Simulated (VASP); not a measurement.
Calculation: PBE GGA, VASP's PBE PAW potentials (set 64) (plane waves; VASP).

The input files of a VASP run:

**INCAR**
```
SYSTEM = WS2
PREC = Normal
ENCUT = 400
EDIFF = 1E-5
NELM = 100
ALGO = Fast
LREAL = .FALSE.
LASPH = .TRUE.
ISMEAR = 0
SIGMA = 0.05
GGA = PE
LMAXMIX = 6
LWAVE = .FALSE.
LCHARG = .FALSE.
NELMIN = 4
IBRION = 2
ISIF = 2
NSW = 20
EDIFFG = -0.03
```

POSCAR:
```
WS2
1.0
  3.1879844450   0.0000000000   0.0000000000
 -1.5939922224   2.7608757918   0.0000000000
  0.0000000000   0.0000000000  25.0586137827
W S
2 4
Direct
  0.3333330000   0.6666670000   0.6373200000
  0.6666670000   0.3333330000   0.3626800000
  0.3333330000   0.6666670000   0.2968200000
  0.6666670000   0.3333330000   0.7031800000
  0.6666670000   0.3333330000   0.5714400000
  0.3333330000   0.6666670000   0.4285600000
```

**KPOINTS**
```
Automatic
0
Gamma
 10 10 1
0 0 0
```

POTCAR, in this order: W_sv S (PBE.64 set). Program: vasp_std.

Output

OSZICAR:
```
       N       E                     dE             d eps       ncg     rms          rms(c)
DAV:   1     0.420788418203E+03    0.42079E+03   -0.25113E+04  1084   0.122E+03
DAV:   2    -0.189478278897E+02   -0.43974E+03   -0.43176E+03  1091   0.334E+02
DAV:   3    -0.490832309330E+02   -0.30135E+02   -0.29910E+02  1082   0.856E+01
DAV:   4    -0.501028362389E+02   -0.10196E+01   -0.10170E+01  1178   0.163E+01
DAV:   5    -0.501270063346E+02   -0.24170E-01   -0.24157E-01  1106   0.264E+00    0.332E+01
RMM:   6    -0.473887876742E+02    0.27382E+01   -0.15605E+01  1041   0.171E+01    0.128E+01
RMM:   7    -0.470754990623E+02    0.31329E+00   -0.18393E+00   971   0.606E+00    0.587E+00
RMM:   8    -0.471271956939E+02   -0.51697E-01   -0.10926E+00   992   0.419E+00    0.162E+00
RMM:   9    -0.471211573648E+02    0.60383E-02   -0.22483E-01   997   0.198E+00    0.840E-01
RMM:  10    -0.471175499217E+02    0.36074E-02   -0.50059E-02  1071   0.969E-01    0.215E-01
RMM:  11    -0.471181464068E+02   -0.59649E-03   -0.15048E-02  1154   0.486E-01    0.929E-02
RMM:  12    -0.471182174636E+02   -0.71057E-04   -0.27982E-03  1199   0.227E-01    0.382E-02
RMM:  13    -0.471183373822E+02   -0.11992E-03   -0.10160E-03  1060   0.994E-02    0.367E-02
RMM:  14    -0.471183874824E+02   -0.50100E-04   -0.65678E-04  1059   0.974E-02    0.237E-02
RMM:  15    -0.471183956297E+02   -0.81473E-05   -0.11580E-04   802   0.414E-02    0.165E-02
RMM:  16    -0.471184750021E+02   -0.79372E-04   -0.13302E-04   889   0.411E-02    0.252E-02
RMM:  17    -0.471184808063E+02   -0.58042E-05   -0.22003E-05   586   0.204E-02
   1 F= -.47118481E+02 E0= -.47118481E+02  d E =-.471185E+02
       N       E                     dE             d eps       ncg     rms          rms(c)
DAV:   1    -0.472570226084E+02   -0.13855E+00   -0.20552E+01   959   0.171E+01    0.570E+00
RMM:   2    -0.473251177382E+02   -0.68095E-01   -0.89057E-01   883   0.443E+00    0.175E+00
RMM:   3    -0.473438315421E+02   -0.18714E-01   -0.19476E-01   980   0.211E+00    0.129E+00
RMM:   4    -0.473461420170E+02   -0.23105E-02   -0.35694E-02   885   0.962E-01    0.106E+00
RMM:   5    -0.473441185276E+02    0.20235E-02   -0.12631E-02   914   0.517E-01    0.140E-01
RMM:   6    -0.473444201904E+02   -0.30166E-03   -0.30531E-03  1102   0.237E-01    0.181E-01
RMM:   7    -0.473444380720E+02   -0.17882E-04   -0.35633E-04   871   0.837E-02    0.170E-01
RMM:   8    -0.473449268019E+02   -0.48873E-03   -0.30049E-03  1230   0.177E-01    0.227E-01
RMM:   9    -0.473450417388E+02   -0.11494E-03   -0.21431E-04   933   0.654E-02    0.257E-01
RMM:  10    -0.473449310300E+02    0.11071E-03   -0.24196E-05   551   0.228E-02    0.238E-01
RMM:  11    -0.473467724706E+02   -0.18414E-02   -0.33860E-03  1333   0.177E-01    0.461E-01
RMM:  12    -0.473445321672E+02    0.22403E-02   -0.64477E-03  1366   0.249E-01    0.121E-01
RMM:  13    -0.473444417803E+02    0.90387E-04   -0.14279E-03  1246   0.130E-01    0.323E-02
RMM:  14    -0.473444650496E+02   -0.23269E-04   -0.26588E-04   982   0.569E-02    0.389E-02
RMM:  15    -0.473444561245E+02    0.89251E-05   -0.18150E-04  1008   0.424E-02    0.184E-02
RMM:  16    -0.473444804747E+02   -0.24350E-04   -0.80538E-05   800   0.300E-02    0.413E-02
RMM:  17    -0.473444875489E+02   -0.70742E-05   -0.68836E-06   446   0.123E-02
   2 F= -.47344488E+02 E0= -.47344488E+02  d E =-.226007E+00
       N       E                     dE             d eps       ncg     rms          rms(c)
DAV:   1    -0.473472943130E+02   -0.28138E-02   -0.70428E-01  1043   0.319E+00    0.883E-01
RMM:   2    -0.473495018892E+02   -0.22076E-02   -0.29915E-02   886   0.810E-01    0.352E-01
RMM:   3    -0.473501212740E+02   -0.61938E-03   -0.65261E-03   932   0.391E-01    0.197E-01
RMM:   4    -0.473501810671E+02   -0.59793E-04   -0.98165E-04   891   0.185E-01    0.134E-01
RMM:   5    -0.473501657791E+02    0.15288E-04   -0.40131E-04   909   0.984E-02    0.250E-02
RMM:   6    -0.473501725605E+02   -0.67814E-05   -0.71260E-05   727   0.390E-02
   3 F= -.47350173E+02 E0= -.47350173E+02  d E =-.231692E+00
```

### OUTCAR
```
------------------------ aborting loop because EDIFF is reached ----------------------------------------
  FORCE on cell =-STRESS in cart. coord.  units (eV):
  Direction    XX          YY          ZZ          XY          YZ          ZX
  --------------------------------------------------------------------------------------
  Total       -0.0082953     -0.0082953      0.1287953     -0.0000000      0.0000000      0.0000000
  in kB       -0.0602591     -0.0602591      0.9356010     -0.0000000      0.0000000      0.0000000
  external PRESSURE =       0.2716943 kB  Pullay stress =       0.0000000 kB
  volume of cell :      220.56
      direct lattice vectors                 reciprocal lattice vectors
     3.187984445  0.000000000  0.000000000     0.313677817  0.181101954  0.000000000
    -1.593992222  2.760875792  0.000000000     0.000000000  0.362203908  0.000000000
     0.000000000  0.000000000 25.058613783     0.000000000  0.000000000  0.039906437
 POSITION                                       TOTAL-FORCE (eV/Angst)
 -----------------------------------------------------------------------------------
     -0.00000      1.84058     15.97054        -0.000000      0.000000      0.010271
      1.59399      0.92029      9.08807         0.000000     -0.000000     -0.010271
     -0.00000      1.84058      7.51738         0.000000     -0.000000     -0.012103
      1.59399      0.92029     17.54123         0.000000      0.000000      0.012103
      1.59399      0.92029     14.40016        -0.000000     -0.000000     -0.005655
     -0.00000      1.84058     10.65845        -0.000000      0.000000      0.005655
 -----------------------------------------------------------------------------------
    total drift:                                0.000000     -0.000000      0.000000
  FREE ENERGIE OF THE ION-ELECTRON SYSTEM (eV)
  ---------------------------------------------------
  free  energy   TOTEN  =       -47.3501725605 eV

  energy  without entropy=      -47.3501725605  energy(sigma->0) =      -47.35017256

 reached required accuracy - stopping structural energy minimisation
```
(Selected blocks of OUTCAR.)

CONTCAR:
```
WS2
   1.00000000000000
     3.1879844450000001    0.0000000000000000    0.0000000000000000
    -1.5939922224000000    2.7608757918000002    0.0000000000000000
     0.0000000000000000    0.0000000000000000   25.0586137827000002
  W               S
     2     4
Direct
     0.3333330000000032    0.6666669999999968    0.6373274740039157
     0.6666669999999968    0.3333330000000032    0.3626725259960845
     0.3333330000000032    0.6666669999999968    0.2999920065742965
     0.6666669999999968    0.3333330000000032    0.7000079934257034
     0.6666669999999968    0.3333330000000032    0.5746591159355824
     0.3333330000000032    0.6666669999999968    0.4253408840644175
```

The cell is a sheet with vacuum, built from a database entry that may be metastable or hypothetical.
